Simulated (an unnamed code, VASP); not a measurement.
## Si (amorphous Si) in two plane-wave programs

Wanted: the spread between two codes on one cell, functional and k mesh. The cell is taken from a series of runs on this material, whose earlier steps may have relaxed, scaled, displaced or heated it; both programs get it as it stands.

Main program and level: unnamed code; plane waves, with VASP 6.6.1 beside it; PBE.

## (1) Starting point

The cell holds 100 atoms: 100 Si. Its edges and angles: a = 12.727 Å, b = 12.727 Å, c = 12.727 Å, α = 90.0°, β = 90.0°, γ = 90.0°. As first built, before any earlier steps moved the atoms or strained the cell (in the runner's words): 100 atoms (100 Si) placed at random at 2.26 g/cm^3, melted at 2500 K for 10 ps at fixed volume with the EDIP (Justo, Bazant, Kaxiras, Bulatov and Yip, Phys. Rev. B 58, 2539 (1998)). Quenched from 2500 K to 700 K at 500 K/ps and fixed volume, annealed at 700 K for 50 ps, held 5 ps.

## (2) the unnamed code: single point, PBE

The unnamed code runs on its default PAW (the set named soft_2) files.

A single point takes one fixed geometry, so differences don't come from the geometry; what else differs is listed under the comparison.

input.yaml

```yaml
crystal:
  lattice:
    - [12.7275, 0.0, 0.0]
    - [0.0, 12.7275, 0.0]
    - [0.0, 0.0, 12.7275]
  atoms:
    - { symbol: Si, position: [0.63766, 0.36053, 0.6339] }
    - { symbol: Si, position: [0.68604, 0.11519, 0.72643] }
    - { symbol: Si, position: [0.17468, 0.63856, 0.27994] }
    - { symbol: Si, position: [0.15041, 0.36638, 0.40521] }
    - { symbol: Si, position: [0.76297, 0.65288, 0.94255] }
    - { symbol: Si, position: [0.07626, 0.33436, 0.71234] }
    - { symbol: Si, position: [0.59077, 0.24704, 0.21571] }
    - { symbol: Si, position: [0.0761, 0.84058, 0.10534] }
    - { symbol: Si, position: [0.02313, 0.5449, 0.03905] }
    - { symbol: Si, position: [0.55503, 0.99529, 0.53145] }
    - { symbol: Si, position: [0.42397, 0.60952, 0.35348] }
    - { symbol: Si, position: [0.81042, 0.38319, 0.85508] }
    - { symbol: Si, position: [0.07527, 0.45578, 0.54581] }
    - { symbol: Si, position: [0.69997, 0.54184, 0.6576] }
    - { symbol: Si, position: [0.50184, 0.5152, 0.12316] }
    - { symbol: Si, position: [0.75446, 0.16826, 0.40931] }
    - { symbol: Si, position: [0.28697, 0.18545, 0.9147] }
    - { symbol: Si, position: [0.90155, 0.47372, 0.46216] }
    - { symbol: Si, position: [0.83322, 0.55437, 0.09323] }
    - { symbol: Si, position: [0.6469, 0.32289, 0.45177] }
    - { symbol: Si, position: [0.15632, 0.88536, 0.41262] }
    - { symbol: Si, position: [0.05963, 0.73795, 0.74448] }
    - { symbol: Si, position: [0.68832, 0.72614, 0.2153] }
    - { symbol: Si, position: [0.17837, 0.68377, 0.61869] }
    - { symbol: Si, position: [0.87176, 0.54723, 0.63865] }
    - { symbol: Si, position: [0.08804, 0.02992, 0.79588] }
    - { symbol: Si, position: [0.96171, 0.46268, 0.77476] }
    - { symbol: Si, position: [0.7411, 0.47185, 0.36132] }
    - { symbol: Si, position: [0.60324, 0.57615, 0.27903] }
    - { symbol: Si, position: [0.82106, 0.37343, 0.03769] }
[... 64 atom lines left out ...]
    - { symbol: Si, position: [0.51016, 0.45675, 0.84522] }
    - { symbol: Si, position: [0.73104, 0.0484, 0.55637] }
    - { symbol: Si, position: [0.79061, 0.09158, 0.88338] }
    - { symbol: Si, position: [0.6562, 0.84975, 0.88782] }
    - { symbol: Si, position: [0.48332, 0.9674, 0.35146] }
    - { symbol: Si, position: [0.10296, 0.08203, 0.10703] }
kpoints:
  mp_grid: { grid: [1, 1, 1] }
hamiltonian:
  xc: pbe
scf:
  occupations: { method: gaussian, width: 0.05 }
output:
  forces: true
  stress: true
  populations: intrinsic
  dos:
    method: { smearing: { sigma: 0.15 } }
    de: 0.1
    projected: { site_lists: { Si: [Si] } }
  eigenvalues: true
  write_density: true
  write_potential: true
  volumetric_format: npy
  elf: true
```

Launch:

```bash
$ dft run input.yaml --threads 4 --pin off --max-ram 8192MiB --backend cpu --events-out ev --progress --plain --runs-dir out
```

Numbers of over 12 decimals in the logs are rounded to 6 here.

Log:

```text
Engine: dft, aarch64-unknown-linux-gnu
Pseudopotentials: kind: paw
Pseudopotential: Si, paw, valence charge 4, recommended cutoff 420 eV (normal), Si.paw
Functional definition: PBE
  parameter kappa = 0.804
  parameter beta = 0.066725
  exchange = pbe_x(kappa = kappa, mu = beta*pi^2/3)
  correlation = pbe_c(beta = beta)
Crystal: 100 atoms, lattice volume = 2061.718 Å³
Basis set: ecut = 420 eV, 40339 PW (Γ), exchange–correlation on 180×180×180 points (8 copies of the dense FFT grid, shifted against one another)
Bands: 300, of which v1, the nominal top of the filled ones, is band 200 counted from 1 (199 counted from 0)
Symmetry: 1 space group operations
Space group: P1 (ITA 1), of the structure as read, at distance tolerance 1.3e-4 Å
k-points: 1
Non-local potential: Si, projectors of the file, l = 0: 2, l = 1: 2, l = 2: 2
PAW form: soft (Blöchl's): semilocal exchange-correlation on the pseudo side does not see the compensation charge
PAW one-centre angular grid: Si, 110 points (default); XC on 64 Gauss nodes
Initial density: superposition of atomic densities (neutral atoms: chi_scale 0, normalization atom), corrected by the library's trained network
Initial wavefunctions: pseudopotential atomic-orbital guess
Functional: x = pbe(κ = 0.804, μ = 0.219515), c = pbe(β = 0.066725)
SCF iter   1: F=—  HF=-63542.054024 eV  |F-HF|=—  |Δ(HF+E_count)|=         —  Δρ=4.33e-3  dr2=1.32e0  ethr=1.77e-3  ⟨swp⟩=6.0  Hψ=1395  notcnv=0  defer=48
preconditioner: auto → Resta (q_TF=auto, 2.076 Å⁻¹)  ε∞=5.9  [insulator: Δε(μ)=0.129 eV  Ē_g=7.411 eV  σ=0.050 eV  W_gap=0.93  n_scr=304 (ndim 8)  ℏωp=16.4 eV  f_vac=0.005  D(μ)=8.57/eV (n_scr^D=26)  ε∞_Penn≈5.9]
SCF iter   2: F=—  HF=-63541.900587 eV  |F-HF|=—  |Δ(HF+E_count)|=   1.53e-1  Δρ=2.26e-3  dr2=2.28e-1  ethr=3.29e-4  ⟨swp⟩=1.0  Hψ=345  notcnv=0  defer=55
SCF iter   3: F=—  HF=-63541.870793 eV  |F-HF|=—  |Δ(HF+E_count)|=   2.98e-2  Δρ=4.75e-4  dr2=7.45e-3  ethr=5.70e-5  ⟨swp⟩=3.0  Hψ=492  notcnv=0  defer=56
SCF iter   4: F=—  HF=-63541.872691 eV  |F-HF|=—  |Δ(HF+E_count)|=   1.90e-3  Δρ=1.39e-4  dr2=1.15e-3  ethr=1.86e-6  ⟨swp⟩=3.0  Hψ=464  notcnv=0  defer=56
SCF iter   5: F=—  HF=-63541.873359 eV  |F-HF|=—  |Δ(HF+E_count)|=   6.68e-4  Δρ=4.81e-5  dr2=1.97e-4  ethr=2.88e-7  ⟨swp⟩=2.0  Hψ=332  notcnv=0  defer=56
SCF iter   6: F=—  HF=-63541.873571 eV  |F-HF|=—  |Δ(HF+E_count)|=   2.11e-4  Δρ=1.86e-5  dr2=2.98e-5  ethr=4.94e-8  ⟨swp⟩=2.0  Hψ=333  notcnv=0  defer=56
SCF iter   7: F=—  HF=-63541.873575 eV  |F-HF|=—  |Δ(HF+E_count)|=   4.35e-6  Δρ=6.60e-6  dr2=3.20e-6  ethr=7.45e-9  ⟨swp⟩=2.0  Hψ=498  notcnv=0  defer=89
SCF iter   8: F=—  HF=-63541.873579 eV  |F-HF|=—  |Δ(HF+E_count)|=   4.47e-6  Δρ=2.37e-6  dr2=4.61e-7  ethr=8.01e-10  ⟨swp⟩=2.0  Hψ=406  notcnv=0  defer=89
SCF iter   9: F=-63541.873580 eV  HF=-63541.873580 eV  |F-HF|=1.64e-8  |Δ(HF+E_count)|=   5.61e-7  Δρ=8.96e-7  dr2=6.69e-8  ethr=2.50e-11  ⟨swp⟩=25.0  Hψ=3125  notcnv=0
SCF 1 converged in 9 iterations: F = -63541.873580 eV  dr2 = 6.69e-8
  greatest PAW one-centre occupation: 0.676 electrons in one spin orbital (limit 2), on the Si atom at site 55 (counted from 0), in its partial waves of l = 0
SCF converged after 9 iterations
Free energy (F): -63541.873580 eV
Harris-Foulkes:  -63541.873580 eV  (|F-HF|=1.64e-8)
Internal energy: -63541.842758 eV  (E = F + TS)
E sigma→0 (E₀):  -63541.858169 eV
Entropy (-TS):   -0.030822 eV (-0.308 meV/atom)
Fermi energy:    6.096159 eV
--- Per-component energies (eV) ---
  E_band       = 391.852808
  E_kinetic    = 3963.834691
  E_local      = -3438.483673  (includes V_loc(G=0)·N_el)
  E_nonlocal   = 2576.406718
  E_hartree    = 1076.829231
  E_xc         = -5493.180932
  E_vxc        = -4638.870357  (∫ρ·V_xc dr)
  E_paw        = -51253.237834  (= ΣΔE_a)
  E_vpaw       = -224.692112  (= ΣTr[D̂ρ^β])
  E_aug_tail   = 0.000653  (compensation charges beyond the density's cutoff)
  E_ewald      = -10974.011612
  E_smearing   = -0.030822  (= −TS)
  E_closure    = -0.000000  (closes the sum)
  Σ components = -63541.873580   (vs F -63541.873580, Δ=0.00e0)
--- Forces (eV/Å), atoms counted from 1 ---
  atom   1  Si     0.09635863     0.99573336    -0.58677230
  atom   2  Si     0.60936005     0.33258807     0.30830366
  atom   3  Si    -0.40804644    -0.70170640     0.88286670
  atom   4  Si     1.11260261    -0.11544561    -0.74864500
  atom   5  Si     0.00006308    -0.10490919     1.19611775
  atom   6  Si    -0.08727231    -0.49567957    -0.40810544
  atom   7  Si     0.38342932     0.57440247    -0.57094161
  atom   8  Si    -0.33614037     1.99344507    -0.08058062
  atom   9  Si    -0.40892203    -0.41865970    -0.13309585
  atom  10  Si    -0.21722637     0.01251877    -0.34460354
  atom  11  Si     0.41954947    -0.65511758    -2.22362943
  atom  12  Si    -0.24441566     1.16265213    -0.53740152
  atom  13  Si     0.07653363    -0.36453767     0.27457038
[...]
atom  37  Si     0.27481929    -0.19023375    -0.87648304
  atom  38  Si     0.13200095    -1.22908778     0.50118528
  atom  39  Si    -0.85440805    -0.28756997     0.57629799
  atom  40  Si    -0.12595040     0.06279521    -1.10858236
  atom  41  Si    -1.43238823     0.75986497    -0.30391956
  atom  42  Si     0.24272210     1.15593537    -0.08614012
  atom  43  Si    -0.05619632    -0.41415199    -0.73202125
  atom  44  Si    -0.44226169     0.05151574     1.11471808
  atom  45  Si     0.10330518    -0.77414908    -1.02721482
  atom  46  Si     0.02762395     0.33099897     1.47908671
  atom  47  Si     0.26791379    -0.96089711     0.70040963
[...]
atom  93  Si     0.26944977    -0.09171547    -0.58127826
  atom  94  Si     0.23205637     0.35795232     0.28316263
  atom  95  Si    -0.50596821     1.34163073     1.62999933
  atom  96  Si    -0.09244152    -0.35532697     0.24898698
  atom  97  Si    -0.01649425    -0.23439224     0.44225788
  atom  98  Si     0.21821490     0.22712256     0.64245953
  atom  99  Si    -0.24181859    -0.42874643    -0.17780466
  atom 100  Si    -0.73800944     0.43070167    -0.80570837
  max |Σ_I F_I| component: 1.86e-5 eV/Å
--- Stress (GPa, compression-positive) ---
       -1.115373       0.560103      -0.268133
        0.560103      -1.762747      -0.185415
       -0.268133      -0.185415      -0.088361
  P = ⅓ Tr σ = -0.9888 GPa (-9.888 kbar)
--- Band table (eV) ---
  k-point 0: bands = [... 196 lower, 5.8977, 5.9064, 5.9866, 6.0570, 6.1352, 6.2434, 6.3050, 6.3622, ... 96 higher]
--- intrinsic populations: 100 sites ---
  site symbol       q [e]
     0     Si      3.9674
     1     Si      4.0187
     2     Si      3.9788
     3     Si      4.0179
     4     Si      4.0005
     5     Si      4.0845
     6     Si      4.0129
     7     Si      3.9844
     8     Si      4.0142
     9     Si      3.9922
    10     Si      3.9617
    11     Si      3.9885
    12     Si      4.0485
    13     Si      4.0123
    14     Si      4.0226
    15     Si      4.0554
    16     Si      4.0405
    17     Si      4.0194
    18     Si      4.0619
    19     Si      3.9607
    20     Si      4.0017
    21     Si      3.9945
    22     Si      3.9768
    23     Si      3.9569
[...]
92     Si      4.0086
    93     Si      3.9923
    94     Si      3.9469
    95     Si      3.9520
    96     Si      4.0135
    97     Si      3.9693
    98     Si      4.0122
    99     Si      4.0020
  spilling = 0.000000 (of n_electrons = 400.000000)
```

It took 24 s on 4 threads of Arm Neoverse V2, shared host; peak memory 2.1 GiB.

## (3) VASP: single point, PBE

The same cell, functional, mesh and smearing now go to VASP, with its own data sets.

Lines of VASP's logs that name or quote its potential files are left out.

INCAR

```
SYSTEM = Si
PREC = Accurate
ENCUT = 500
EDIFF = 1E-06
NELM = 120
ISMEAR = 0
SIGMA = 0.05
LREAL = Auto
ALGO = Normal
GGA = PE
NBANDS = 272
LORBIT = 11
LWAVE = .FALSE.
LCHARG = .FALSE.
ISIF = 2
LASPH = .TRUE.
GGA_COMPAT = .FALSE.
NCORE = 2
```

POSCAR

```
Si
1.0
   12.7275000000      0.0000000000      0.0000000000
    0.0000000000     12.7275000000      0.0000000000
    0.0000000000      0.0000000000     12.7275000000
Si
100
Direct
    0.6376600000      0.3605300000      0.6339000000
    0.6860400000      0.1151900000      0.7264300000
    0.1746800000      0.6385600000      0.2799400000
    0.1504100000      0.3663800000      0.4052100000
    0.7629700000      0.6528800000      0.9425500000
    0.0762600000      0.3343600000      0.7123400000
    0.5907700000      0.2470400000      0.2157100000
    0.0761000000      0.8405800000      0.1053400000
    0.0231300000      0.5449000000      0.0390500000
    0.5550300000      0.9952900000      0.5314500000
    0.4239700000      0.6095200000      0.3534800000
    0.8104200000      0.3831900000      0.8550800000
    0.0752700000      0.4557800000      0.5458100000
    0.6999700000      0.5418400000      0.6576000000
    0.5018400000      0.5152000000      0.1231600000
    0.7544600000      0.1682600000      0.4093100000
    0.2869700000      0.1854500000      0.9147000000
    0.9015500000      0.4737200000      0.4621600000
    0.8332200000      0.5543700000      0.0932300000
    0.6469000000      0.3228900000      0.4517700000
    0.1563200000      0.8853600000      0.4126200000
    0.0596300000      0.7379500000      0.7444800000
    0.6883200000      0.7261400000      0.2153000000
    0.1783700000      0.6837700000      0.6186900000
    0.8717600000      0.5472300000      0.6386500000
    0.0880400000      0.0299200000      0.7958800000
    0.9617100000      0.4626800000      0.7747600000
    0.7411000000      0.4718500000      0.3613200000
    0.6032400000      0.5761500000      0.2790300000
    0.8210600000      0.3734300000      0.0376900000
[... 64 atom lines left out ...]
    0.5101600000      0.4567500000      0.8452200000
    0.7310400000      0.0484000000      0.5563700000
    0.7906100000      0.0915800000      0.8833800000
    0.6562000000      0.8497500000      0.8878200000
    0.4833200000      0.9674000000      0.3514600000
    0.1029600000      0.0820300000      0.1070300000
```

KPOINTS

```
Automatic mesh
0
Gamma
1 1 1
0 0 0
```

PAW data sets: Si (PBE family, release 64).

Launch:

```bash
$ mpirun -np 8 vasp_gam
```

Log:

```text
[banner, memory and clock lines left out]
running    8 mpi-ranks, on    1 nodes
[...]
LDA part: xc-table for (Slater+PW92), standard interpolation
 POSCAR, INCAR and KPOINTS ok, starting setup
[...]
entering main loop
       N       E                     dE             d eps       ncg     rms          rms(c)
DAV:   1     0.188982646708E+04    0.18898E+04   -0.16903E+05   544   0.125E+03
DAV:   2    -0.268482781660E+03   -0.21583E+04   -0.20147E+04   688   0.209E+02
DAV:   3    -0.503912908780E+03   -0.23543E+03   -0.22595E+03   688   0.605E+01
DAV:   4    -0.512152205890E+03   -0.82393E+01   -0.81003E+01   664   0.130E+01
[...]
DAV:  17    -0.503265888430E+03   -0.45706E-05   -0.38374E-06   576   0.283E-03    0.230E-03
DAV:  18    -0.503265889816E+03   -0.13864E-05   -0.83297E-07   392   0.149E-03    0.956E-04
DAV:  19    -0.503265890119E+03   -0.30279E-06   -0.43895E-07   392   0.112E-03
   1 F= -.50326589E+03 E0= -.50325058E+03  d E =-.306290E-01
```

From OUTCAR (step 3):

```text
  FREE ENERGIE OF THE ION-ELECTRON SYSTEM (eV)
  ---------------------------------------------------
  free  energy   TOTEN  =      -503.2658901191 eV

  energy  without entropy=     -503.2352610912  energy(sigma->0) =     -503.25057561
```

The gap is under twice the smearing width, so the edge states are partly filled and the run can't tell a small gap from a semimetal.

## (4) Side by side

Known differences besides the potentials themselves: the cutoff is 420 eV in the unnamed code and 500 eV in VASP (PREC = Accurate, projectors in real space). Total energies have different zeros and are not compared.

The two programs side by side:

| quantity | unnamed code | VASP | difference |
| --- | --- | --- | --- |
| pressure (GPa) | -0.99 | -1.05 | +0.07 |

Forces on 10 of the 100 atoms, those with the largest forces and the largest differences (eV/Å; atoms numbered as in POSCAR):

| atom | unnamed code x, y, z | VASP x, y, z |
| --- | --- | --- |
| Si8 | -0.336, 1.993, -0.081 | -0.336, 1.988, -0.083 |
| Si11 | 0.420, -0.655, -2.224 | 0.421, -0.654, -2.216 |
| Si14 | -2.586, -0.311, 0.737 | -2.582, -0.310, 0.735 |
| Si25 | 1.655, -0.103, -0.840 | 1.644, -0.103, -0.835 |
| Si34 | -0.460, 0.646, 1.724 | -0.460, 0.650, 1.727 |
| Si35 | -0.176, -0.421, 1.225 | -0.171, -0.426, 1.216 |
| Si48 | -1.097, -1.464, -0.660 | -1.103, -1.466, -0.657 |
| Si75 | 1.054, -0.145, -1.841 | 1.059, -0.141, -1.838 |
| Si94 | 0.232, 0.358, 0.283 | 0.229, 0.351, 0.274 |
| Si95 | -0.506, 1.342, 1.630 | -0.505, 1.343, 1.624 |

The forces differ by 3.4 meV/Å r.m.s., which is 0.5 % of the r.m.s. force of 0.701 eV/Å (both taken over all components).

## (5) What came out

```json
{"r.m.s. force difference (single point, PBE)": "0.48 % of the r.m.s. force"}
```

In words: The r.m.s. force difference is 0.48 % of the r.m.s. force (single point, PBE), within the 3 % picked in this series as the mark of a large difference. How closely two codes agree says nothing of how well the functional describes the real material.

[Lines on the potential files, build, host, timing and source positions are cut from VASP's logs without a mark.]

[Logs are printed without paths, hosts, clocks, repeated set-up lines and the standing remarks that a program may print on its own settings, such as how far it seeks lower states.]

[Hosts, paths, dates, database ids (printed as entryN), source tags and the programs' standing remarks are cut or masked in the printed files.]

[VASP runs that did not converge can be left out without a line of their own.]
